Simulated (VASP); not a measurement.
Output of a VASP run:

### OUTCAR
```
 ion  position               nearest neighbor table
   1  0.250  0.250  0.250-   3 2.88   3 2.88   3 2.88   3 2.88   2 3.33   2 3.33   2 3.33   2 3.33
                             2 3.33   2 3.33
   2  0.750  0.750  0.750-   3 2.88   3 2.88   3 2.88   3 2.88   1 3.33   1 3.33   1 3.33   1 3.33
                             1 3.33   1 3.33
   3  0.000  0.000  0.000-   2 2.88   2 2.88   2 2.88   1 2.88   2 2.88   1 2.88   1 2.88   1 2.88
  LATTYP: Found a face centered cubic cell.
 ALAT       =     6.6506777320
 Subroutine PRICEL returns:
 Original cell was already a primitive cell.
 Subroutine GETGRP returns: Found 48 space group operations
The static configuration has the point symmetry O_h .
The dynamic configuration has the point symmetry O_h .
 Subroutine INISYM returns: Found 48 space group operations
 Subroutine IBZKPT returns following result:
 Found     47 irreducible k-points:

 Following reciprocal coordinates:
            Coordinates               Weight
  0.000000  0.000000  0.000000      1.000000
  0.100000  0.000000  0.000000      8.000000
  0.200000  0.000000  0.000000      8.000000
  0.300000  0.000000  0.000000      8.000000
  0.400000  0.000000  0.000000      8.000000
  0.500000  0.000000  0.000000      4.000000
  0.100000  0.100000  0.000000      6.000000
  0.200000  0.100000  0.000000     24.000000
  0.300000  0.100000  0.000000     24.000000
  0.400000  0.100000  0.000000     24.000000
  0.500000  0.100000  0.000000     24.000000
 -0.400000  0.100000  0.000000     24.000000
 -0.300000  0.100000  0.000000     24.000000
 -0.200000  0.100000  0.000000     24.000000
 -0.100000  0.100000  0.000000     12.000000
  0.200000  0.200000  0.000000      6.000000
  0.300000  0.200000  0.000000     24.000000
  0.400000  0.200000  0.000000     24.000000
  0.500000  0.200000  0.000000     24.000000
 -0.400000  0.200000  0.000000     24.000000
 -0.300000  0.200000  0.000000     24.000000
 -0.200000  0.200000  0.000000     12.000000
  0.300000  0.300000  0.000000      6.000000
  0.400000  0.300000  0.000000     24.000000
  0.500000  0.300000  0.000000     24.000000
 -0.400000  0.300000  0.000000     24.000000
 -0.300000  0.300000  0.000000     12.000000
  0.400000  0.400000  0.000000      6.000000
  0.500000  0.400000  0.000000     24.000000
 -0.400000  0.400000  0.000000     12.000000
  0.500000  0.500000  0.000000      3.000000
  0.300000  0.200000  0.100000     24.000000
  0.400000  0.200000  0.100000     48.000000
  0.500000  0.200000  0.100000     48.000000
 -0.400000  0.200000  0.100000     24.000000
  0.400000  0.300000  0.100000     24.000000
  0.500000  0.300000  0.100000     48.000000
 -0.400000  0.300000  0.100000     48.000000
 -0.300000  0.300000  0.100000     48.000000
 -0.200000  0.300000  0.100000     24.000000
   k-points           NKPTS =     47   k-points in BZ     NKDIM =     47   number of bands    NBANDS=     13
   number of dos      NEDOS =    301   number of ions     NIONS =      3
   total plane-waves  NPLWV =  46656
   dimension x,y,z NGX =    36 NGY =   36 NGZ =   36
   dimension x,y,z NGXF=    72 NGYF=   72 NGZF=   72
   ions per type =               2   1
   PREC   = accura    normal or accurate (medium, high low for compatibility)
   ISTART =      0    job   : 0-new  1-cont  2-samecut
   ICHARG =      2    charge: 1-file 2-atom 10-const
   ISPIN  =      1    spin polarized calculation?
   LNONCOLLINEAR =      F non collinear calculations
   LSORBIT =      F    spin-orbit coupling
   INIWAV =      1    electr: 0-lowe 1-rand  2-diag
   ENCUT  =  520.0 eV  38.22 Ry    6.18 a.u.   8.74  8.74  8.74*2*pi/ulx,y,z
   NELM   =    100;   NELMIN=  2; NELMDL= -5     # of ELM steps
   EDIFF  = 0.1E-06   stopping-criterion for ELM
   LREAL  =      F    real-space projection
   NLSPLINE    = F    spline interpolate recip. space projectors
   LMAXMIX     =    4 max onsite mixed and CHGCAR
   VOSKOWN=      0    Vosko Wilk Nusair interpolation
   EDIFFG = 0.1E-05   stopping-criterion for IOM
...
```

**OSZICAR**
```
       N       E                     dE             d eps       ncg     rms          rms(c)
DAV:   1     0.866928804430E+02    0.86693E+02   -0.87002E+03  1222   0.146E+03
DAV:   2    -0.248077260193E+01   -0.89174E+02   -0.87559E+02  1262   0.312E+02
DAV:   3    -0.914231359244E+01   -0.66615E+01   -0.65927E+01  1567   0.836E+01
DAV:   4    -0.930996963817E+01   -0.16766E+00   -0.16760E+00  1432   0.146E+01
DAV:   5    -0.931629972414E+01   -0.63301E-02   -0.63298E-02  1757   0.256E+00    0.348E+00
DAV:   6    -0.902251715832E+01    0.29378E+00   -0.31485E-01  1467   0.239E+00    0.189E+00
DAV:   7    -0.893842771880E+01    0.84089E-01   -0.24067E-01  1457   0.321E+00    0.446E-01
DAV:   8    -0.893733917518E+01    0.10885E-02   -0.14643E-02  1482   0.159E+00    0.166E-01
DAV:   9    -0.893721812044E+01    0.12105E-03   -0.11292E-03  1557   0.477E-01    0.355E-02
DAV:  10    -0.893718539269E+01    0.32728E-04   -0.11441E-04  1452   0.659E-02    0.134E-02
DAV:  11    -0.893718661524E+01   -0.12226E-05   -0.18029E-05  1545   0.438E-02    0.846E-03
DAV:  12    -0.893718622193E+01    0.39332E-06   -0.91220E-07  1457   0.131E-02    0.450E-03
DAV:  13    -0.893718615130E+01    0.70624E-07   -0.34922E-07  1387   0.733E-03
   1 F= -.89371862E+01 E0= -.89372788E+01  d E =0.278072E-03
```

### OUTCAR
```
------------------------ aborting loop because EDIFF is reached ----------------------------------------
  FORCE on cell =-STRESS in cart. coord.  units (eV):
  Direction    XX          YY          ZZ          XY          YZ          ZX
  --------------------------------------------------------------------------------------
  Total       -0.0105611     -0.0105611     -0.0105611      0.0000000      0.0000000     -0.0000000
  in kB       -0.2300810     -0.2300810     -0.2300810      0.0000000      0.0000000     -0.0000000
  external PRESSURE =      -0.2300810 kB  Pullay stress =       0.0000000 kB
  volume of cell :       73.54
      direct lattice vectors                 reciprocal lattice vectors
     0.000000000  3.325338866  3.325338866    -0.150360616  0.150360616  0.150360616
     3.325338866  0.000000000  3.325338866     0.150360616 -0.150360616  0.150360616
     3.325338866  3.325338866  0.000000000     0.150360616  0.150360616 -0.150360616
  FREE ENERGIE OF THE ION-ELECTRON SYSTEM (eV)
  ---------------------------------------------------
  free  energy   TOTEN  =        -8.9371861513 eV

  energy  without entropy=       -8.9374642238  energy(sigma->0) =       -8.93727884
```
(Selected blocks of OUTCAR.)

File POSCAR:
```
Mg2Sn
1
    0.0000000000     3.3253388660     3.3253388660
    3.3253388660     0.0000000000     3.3253388660
    3.3253388660     3.3253388660     0.0000000000
Mg Sn
2 1
Direct
  0.2500000000   0.2500000000   0.2500000000
  0.7500000000   0.7500000000   0.7500000000
  0.0000000000   0.0000000000   0.0000000000
```

Q: Write an INCAR and KPOINTS that could have produced this output.

A: Several could match; the one computed here: the input of the run itself, LDA (Ceperley-Alder, Perdew-Zunger), plane waves, VASP's LDA PAW potentials (set 64).

INCAR:
```
! general
SYSTEM  = Mg2Sn
PREC    = Accurate
ENCUT   = 520
LREAL   = .False.
LASPH   = .True.

! electronic loop
EDIFF   = 1E-7
NELM    = 100
ALGO    = Normal
LMAXMIX = 4

! smearing
ISMEAR  = 1
SIGMA   = 0.1

! ions
ISIF    = 2

! output
LWAVE   = .False.
LCHARG  = .False.
```

File KPOINTS:
```
Automatic mesh
0
Gamma
10 10 10
0 0 0
```

POTCAR, in this order: Mg Sn_d (LDA.64 set). Program: vasp_std.

The compound is Mg2Sn in the antifluorite structure. It was relaxed first.
